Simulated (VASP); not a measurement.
These are PBE GGA, VASP's PBE PAW potentials (set 64) (plane waves; VASP 6.6.1) values and carry that method's errors.

Input for VASP

**POSCAR**
```
Sn
1
    0.0000000000     3.1334458671     3.1334458671
    3.1334458671     0.0000000000     3.1334458671
    3.1334458671     3.1334458671     0.0000000000
Sn
2
Direct
  0.0000000000   0.0000000000   0.0000000000
  0.2500000000   0.2500000000   0.2500000000
```

**KPOINTS**
```
K-points
0
G
 10 10 10
```

**INCAR**
```
LREAL  =  .FALSE.
NELM  =  100
SIGMA  =  0.1
GGA  =  PE
EDIFFG  =  -0.02   # ionic stop
PSTRESS  =  100   # kbar
LASPH  =  .TRUE.
LMAXMIX  =  4   # l cut-off of mixed one-centre charges
ISIF  =  3   # ions, shape and volume
IBRION  =  2   # conjugate gradients
ENCUT  =  500   # plane-wave cut-off (eV)
PREC  =  Accurate
ALGO  =  Normal   # blocked Davidson
LCHARG  =  .FALSE.
EDIFF  =  1E-6
ISMEAR  =  1   # Methfessel-Paxton
LWAVE  =  .FALSE.
SYSTEM  =  Sn
NSW  =  40   # most ionic steps
```

POTCAR, in this order: Sn_d (PBE.64 set). Program: vasp_std.

The resulting files:

### OSZICAR
```
       N       E                     dE             d eps       ncg     rms          rms(c)
DAV:   1     0.207135472438E+03    0.20714E+03   -0.14813E+04  1694   0.227E+03
DAV:   2     0.116581491400E+02   -0.19548E+03   -0.19313E+03  1692   0.446E+02
DAV:   3    -0.686910263400E+01   -0.18527E+02   -0.18393E+02  1888   0.144E+02
DAV:   4    -0.744244644237E+01   -0.57334E+00   -0.57259E+00  1900   0.277E+01
DAV:   5    -0.746508595707E+01   -0.22640E-01   -0.22639E-01  2292   0.510E+00    0.381E+00
DAV:   6    -0.740223210399E+01    0.62854E-01   -0.35645E-02  2044   0.247E+00    0.223E+00
DAV:   7    -0.737160235189E+01    0.30630E-01   -0.64884E-02  1872   0.275E+00    0.181E-01
DAV:   8    -0.737357574108E+01   -0.19734E-02   -0.59483E-03  1808   0.922E-01    0.634E-02
DAV:   9    -0.737392835523E+01   -0.35261E-03   -0.52118E-04  1970   0.160E-01    0.176E-02
DAV:  10    -0.737393359883E+01   -0.52436E-05   -0.31630E-05  2094   0.575E-02    0.645E-03
DAV:  11    -0.737393652083E+01   -0.29220E-05   -0.79754E-06  1394   0.198E-02    0.224E-03
DAV:  12    -0.737393673208E+01   -0.21124E-06   -0.32679E-07  1170   0.752E-03
   1 F= -.35334524E+01 E0= -.35334681E+01  d E =-.353345E+01
```

OUTCAR:
```
------------------------ aborting loop because EDIFF is reached ----------------------------------------
  FORCE on cell =-STRESS in cart. coord.  units (eV):
  Direction    XX          YY          ZZ          XY          YZ          ZX
  --------------------------------------------------------------------------------------
  Total        3.8100489      3.8100489      3.8100489      0.0000000      0.0000000     -0.0000000
  in kB       99.2075089     99.2075089     99.2075089      0.0000000      0.0000000     -0.0000000
  external PRESSURE =      -0.7924911 kB  Pullay stress =     100.0000000 kB
  volume of cell :       61.53
      direct lattice vectors                 reciprocal lattice vectors
     0.000000000  3.133445867  3.133445867    -0.159568737  0.159568737  0.159568737
     3.133445867  0.000000000  3.133445867     0.159568737 -0.159568737  0.159568737
     3.133445867  3.133445867  0.000000000     0.159568737  0.159568737 -0.159568737
 POSITION                                       TOTAL-FORCE (eV/Angst)
 -----------------------------------------------------------------------------------
      0.00000      0.00000      0.00000        -0.000000     -0.000000     -0.000000
      1.56672      1.56672      1.56672         0.000000      0.000000      0.000000
 -----------------------------------------------------------------------------------
    total drift:                               -0.000000      0.000000      0.000000
  FREE ENERGIE OF THE ION-ELECTRON SYSTEM (eV)
  ---------------------------------------------------
  free  energy   TOTEN  =        -7.3739367321 eV

  energy  without entropy=       -7.3739840148  energy(sigma->0) =       -7.37395249
  enthalpy is  TOTEN    =        -3.5334523602 eV   P V=        3.8404843718

 reached required accuracy - stopping structural energy minimisation
```
(Selected blocks of OUTCAR.)

### OUTCAR
```
 val. band max:        6.9409229517   @ k =   0.0000   0.0000   0.0000

 cond. band min:       7.0414375639   @ k =   0.5000   0.0000   0.0000


 Fermi energy:         6.9591734409

 k-point     1 :       0.0000    0.0000    0.0000
  band No.  band energies     occupation
      1     -15.1113      2.00000
      2     -15.1113      2.00000
      3     -15.1113      2.00000
      4     -15.0359      2.00000
      5     -15.0359      2.00000
      6     -14.6298      2.00000
      7     -14.6298      2.00000
      8     -14.6298      2.00000
      9     -14.6054      2.00000
     10     -14.6054      2.00000
     11      -4.5334      2.00000
     12       6.9123      1.70499
     13       6.9123      1.70499
     14       6.9123      1.70499
     15       6.9409      1.30327
     16       8.9848      0.00000
     17       8.9848      0.00000
     18       8.9848      0.00000

 k-point     2 :       0.1000    0.0000    0.0000
  band No.  band energies     occupation
      1     -15.1217      2.00000
      2     -15.1217      2.00000
      3     -15.1083      2.00000
      4     -15.0215      2.00000
      5     -15.0215      2.00000
      6     -14.6476      2.00000
      7     -14.6476      2.00000
      8     -14.6339      2.00000
      9     -14.5900      2.00000
     10     -14.5900      2.00000
     11      -4.4254      2.00000
     12       5.2356      2.00000
     13       6.6798      2.00057
     14       6.6798      2.00057
     15       7.7511     -0.00000
     16       9.2748      0.00000
     17       9.2748      0.00000
     18       9.5838      0.00000

 k-point     3 :       0.2000    0.0000    0.0000
  band No.  band energies     occupation
      1     -15.1385      2.00000
      2     -15.1385      2.00000
      3     -15.1003      2.00000
      4     -14.9948      2.00000
      5     -14.9948      2.00000
      6     -14.6712      2.00000
      7     -14.6712      2.00000
      8     -14.6448      2.00000
      9     -14.5719      2.00000
...
```

Unless said otherwise, spin-orbit coupling is left out, though it shifts the bands of the heavy elements here.

The compound is Sn in the diamond structure, grey tin, stable below 13 °C at ambient pressure. It was relaxed first under an external pressure of 10 GPa, where this structure is hypothetical: real tin takes denser forms. The printed val. band max and cond. band min don't bound a gap, since the 15th band at Γ, partly filled here, is a conduction band by electron count.
